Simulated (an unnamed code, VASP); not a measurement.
**SnSeS in two plane-wave programs**

Aim: how closely do two programs agree when they are given the same cell, functional and k mesh? The cell is generated by rule, not measured, and may not be a known phase. The cell is taken from a series of runs on this material, whose earlier steps may have relaxed, scaled, displaced or heated it; both programs get it as it stands.

Method: plane waves, with VASP 6.6.1 beside it; HSE06, in the unnamed code.

The structure was built from a prototype and need not be the compound's stable phase.

### Step 1. The starting structure

The structure is trigonal, space group P3m1 (No. 156). Conventional cell: a = 3.710 Å, b = 3.710 Å, c = 5.665 Å, α = 90.00°, β = 90.00°, γ = 120.00°. Sn has 3 S at 2.59 Å and 3 Se at 2.67 Å nearest. Nearest to S lie 3 Sn at 2.59 Å. Nearest to Se lie 3 Sn at 2.67 Å. It derives from S1Se1Sn1. Farther neighbours and most contacts between anions are not listed.

Structure file:

```cif
data_structure
_symmetry_space_group_name_H-M 'P3m1'
_symmetry_Int_Tables_number 156
_cell_length_a 3.7100
_cell_length_b 3.7100
_cell_length_c 5.6649
_cell_angle_alpha 90.000
_cell_angle_beta 90.000
_cell_angle_gamma 120.000
_cell_volume 67.53
loop_
_atom_site_label
_atom_site_type_symbol
_atom_site_symmetry_multiplicity
_atom_site_Wyckoff_symbol
_atom_site_fract_x
_atom_site_fract_y
_atom_site_fract_z
_atom_site_occupancy
Sn1 Sn 1 a 0.00000 0.00000 0.50823 1
S1 S 1 b 0.33333 0.66667 0.76555 1
Se1 Se 1 c 0.66667 0.33333 0.22622 1
```

### Step 2. VASP: single point, HSE06

A single point takes one fixed geometry, so differences don't come from the geometry; what else differs is listed under the comparison.

Lines of VASP's logs that name or quote its potential files are left out.

The run reads the wave functions of an earlier VASP run, which isn't shown here.

The input, INCAR:

```
SYSTEM = SnSeS
PREC = Accurate
ENCUT = 400
EDIFF = 1E-06
NELM = 100
ISMEAR = 0
SIGMA = 0.01
LREAL = .FALSE.
ALGO = Normal
LHFCALC = .TRUE.
AEXX = 0.25
GGA = PE
HFSCREEN = 0.208
LASPH = .TRUE.
NBANDS = 19
PRECFOCK = Fast
LORBIT = 11
LWAVE = .FALSE.
LCHARG = .FALSE.
KPAR = 8
ISIF = 2
```

The input, POSCAR:

```
SnSeS
1.0
    3.7100148256      0.0000000000      0.0000000000
   -1.8550074128      3.2129670874      0.0000000000
    0.0000000000      0.0000000000      5.6649084228
Sn S Se
1 1 1
Direct
    0.0000000000      0.0000000000      0.5082262090
    0.3333333333      0.6666666667      0.7655549116
    0.6666666667      0.3333333333      0.2262188794
```

The input, KPOINTS:

```
Automatic mesh
0
Gamma
6 6 4
0 0 0
```

The projector-augmented-wave data sets are Sn_d, S and Se (PBE family, release 64).

Started as:

```bash
$ mpirun -np 8 vasp_std
```

Numbers of over 12 decimals in the logs are rounded to 6 here.

Output:

```text
[banner, memory and clock lines left out]
running    8 mpi-ranks, on    1 nodes
 distrk:  each k-point on    1 cores,    8 groups
 distr:  one band on    1 cores,    1 groups

 POSCAR found type information on POSCAR SnS Se
 POSCAR found :  3 types and       3 ions
|                                                                             |
|           W    W    AA    RRRRR   N    N  II  N    N   GGGG   !!!           |
|           W    W   A  A   R    R  NN   N  II  NN   N  G    G  !!!           |
|           W    W  A    A  R    R  N N  N  II  N N  N  G       !!!           |
|           W WW W  AAAAAA  RRRRR   N  N N  II  N  N N  G  GGG   !            |
|           WW  WW  A    A  R   R   N   NN  II  N   NN  G    G                |
|           W    W  A    A  R    R  N    N  II  N    N   GGGG   !!!           |
|                                                                             |
|     For optimal performance we recommend to set                             |
|       NCORE = 2 up to number-of-cores-per-socket                            |
|     NCORE specifies how many cores store one orbital (NPAR=cpu/NCORE).      |
|     This setting can greatly improve the performance of VASP for DFT.       |
|     The default, NCORE=1 might be grossly inefficient on modern             |
|     multi-core architectures or massively parallel machines. Do your        |
|     Unfortunately you need to use the default for GW and RPA                |
|     calculations (for HF NCORE is supported but not extensively tested      |
|     yet).                                                                   |
|                                                                             |

 LDA part: xc-table for (Slater+PW92), standard interpolation
 found WAVECAR, reading the header
 POSCAR, INCAR and KPOINTS ok, starting setup
 FFT: planning ... GRIDC
 FFT: planning ... GRID_SOFT
 FFT: planning ... GRID
 reading WAVECAR
 the WAVECAR file was read successfully
 initial charge from wavefunction
 entering main loop
       N       E                     dE             d eps       ncg     rms          rms(c)
DAV:   1    -0.151948317849E+02   -0.15195E+02   -0.64343E-01   979   0.668E+00    0.183E+00
DAV:   2    -0.152038507424E+02   -0.90190E-02   -0.42853E-02   974   0.126E+00    0.119E+00
DAV:   3    -0.152026595261E+02    0.11912E-02   -0.36037E-03  1347   0.424E-01    0.728E-01
DAV:   4    -0.152023384501E+02    0.32108E-03   -0.54630E-04  1107   0.167E-01    0.411E-01
DAV:   5    -0.152022144212E+02    0.12403E-03   -0.82501E-05  1040   0.822E-02    0.233E-01
DAV:   6    -0.152021727065E+02    0.41715E-04   -0.39302E-05  1024   0.494E-02    0.128E-01
DAV:   7    -0.152021614302E+02    0.11276E-04   -0.11397E-05  1081   0.245E-02    0.728E-02
DAV:   8    -0.152021580791E+02    0.33511E-05   -0.23650E-06   957   0.121E-02    0.419E-02
DAV:   9    -0.152021573730E+02    0.70601E-06   -0.67931E-07   492   0.725E-03
   1 F= -.15202157E+02 E0= -.15202157E+02  d E =-.168347-104
```

Parts of OUTCAR (step 2):

```text
ion  position               nearest neighbor table
   1  0.000  0.000  0.508-   2 2.59   2 2.59   2 2.59   3 2.67   3 2.67   3 2.67
   2  0.333  0.667  0.766-   1 2.59   1 2.59   1 2.59
   3  0.667  0.333  0.226-   1 2.67   1 2.67   1 2.67

  LATTYP: Found a hexagonal cell.
 ALAT       =     3.7100148256
 C/A-ratio  =     1.5269233922

 Subroutine GETGRP returns: Found  6 space group operations
 (whereof  6 operations were pure point group operations)

The static configuration has the point symmetry C_3v.

 Found     24 irreducible k-points:

   k-points           NKPTS =     24   k-points in BZ     NKDIM =    144   number of bands    NBANDS=     19

   dimension x,y,z NGX =    24 NGY =   24 NGZ =   40
   dimension x,y,z NGXF=    48 NGYF=   48 NGZF=   80

   ENCUT  =  400.0 eV  29.40 Ry    5.42 a.u.   6.05  6.05  9.24*2*pi/ulx,y,z

   NELECT =      26.0000    total number of electrons

 k-points in reciprocal lattice and weights: Automatic mesh
   0.00000000  0.00000000  0.00000000       0.007
   0.16666667 -0.00000000  0.00000000       0.042
   0.33333333 -0.00000000  0.00000000       0.042
   0.50000000  0.00000000  0.00000000       0.021
   0.16666667  0.16666667  0.00000000       0.042
   0.33333333  0.16666667  0.00000000       0.083
   0.33333333  0.33333333  0.00000000       0.014
   0.00000000  0.00000000  0.25000000       0.014
   0.16666667 -0.00000000  0.25000000       0.042
[...]
0.33333333  0.16666667  0.50000000       0.083
   0.33333333  0.33333333  0.50000000       0.014

  exchange ACFDT corr.  =         0.00000000  see jH, gK, PRB 81, 115126

 average (electrostatic) potential at core
       1 -95.5586       2 -82.0253       3 -48.4273

 E-fermi :   5.1073

 k-point     1 :       0.0000    0.0000    0.0000
  band No.  band energies     occupation
    ...
      9       3.6389      2.00000
     10       3.6389      2.00000
     11       4.6178      2.00000
     12       4.6178      2.00000
     13       4.9553      2.00000
     14       6.9739      0.00000
     15       8.9948      0.00000
     16      10.8643      0.00000
     17      10.8643      0.00000
     18      14.5543      0.00000
    ...

 k-point     2 :       0.1667   -0.0000    0.0000
  band No.  band energies     occupation
    ...
      9       1.7048      2.00000
     10       2.9395      2.00000
     11       3.1118      2.00000
     12       4.7662      2.00000
     13       4.9372      2.00000
     14       8.1771      0.00000
     15       9.7844      0.00000
     16      10.8280      0.00000
     17      11.2351      0.00000
     18      13.1683      0.00000
    ...

 k-point     3 :       0.3333   -0.0000    0.0000
  band No.  band energies     occupation
    ...
      9       0.1501      2.00000
     10       1.3803      2.00000
     11       2.0586      2.00000
     12       4.0150      2.00000
     13       4.6661      2.00000
     14       7.4407      0.00000
     15       9.9239      0.00000
     16      11.2983      0.00000
     17      11.3896      0.00000
     18      12.7922      0.00000
    ...

  Total        1.0485069      1.0485069      0.9994881      0.0000000      0.0000000      0.0000000
  in kB       24.8775198     24.8775198     23.7144686      0.0000000      0.0000000      0.0000000
  external PRESSURE =      24.4898361 kB  Pullay stress =       0.0000000 kB

  energy-cutoff  :      400.00
  volume of cell :       67.53
      direct lattice vectors                 reciprocal lattice vectors
     3.710014826  0.000000000  0.000000000     0.269540702  0.155619397  0.000000000
    -1.855007413  3.212967087  0.000000000     0.000000000  0.311238794  0.000000000
     0.000000000  0.000000000  5.664908423     0.000000000  0.000000000  0.176525360

 POSITION                                       TOTAL-FORCE (eV/Angst)
 -----------------------------------------------------------------------------------
      0.00000      0.00000      2.87905        -0.000000      0.000000      0.005994
     -0.00000      2.14198      4.33680        -0.000000     -0.000000     -0.421263
      1.85501      1.07099      1.28151         0.000000      0.000000      0.415269
 -----------------------------------------------------------------------------------
    total drift:                               -0.000001     -0.000001      0.001367

  FREE ENERGIE OF THE ION-ELECTRON SYSTEM (eV)
  ---------------------------------------------------
  free  energy   TOTEN  =       -15.2021573730 eV

  energy  without entropy=      -15.2021573730  energy(sigma->0) =      -15.20215737

 total charge
# of ion       s       p       d       tot
------------------------------------------
    1        1.024   1.056  10.140  12.220
    2        1.361   2.344   0.000   3.705
    3        1.500   2.375   0.034   3.909
--------------------------------------------------
tot          3.885   5.775  10.174  19.833

[... 3 further parts left out ...]
```

The run ends at a pressure of 2.45 GPa, with forces up to 0.42 eV/Å.

(Continued in part 2 of 2.)

[Lines on the potential files, build, host, timing and source positions are cut from VASP's logs without a mark.]

[Logs are printed without paths, hosts, clocks, repeated set-up lines and the standing remarks that a program may print on its own settings, such as how far it seeks lower states.]

[Hosts, paths, dates, database ids (printed as entryN), source tags and the programs' standing remarks are cut or masked in the printed files.]

[VASP runs that did not converge can be left out without a line of their own.]
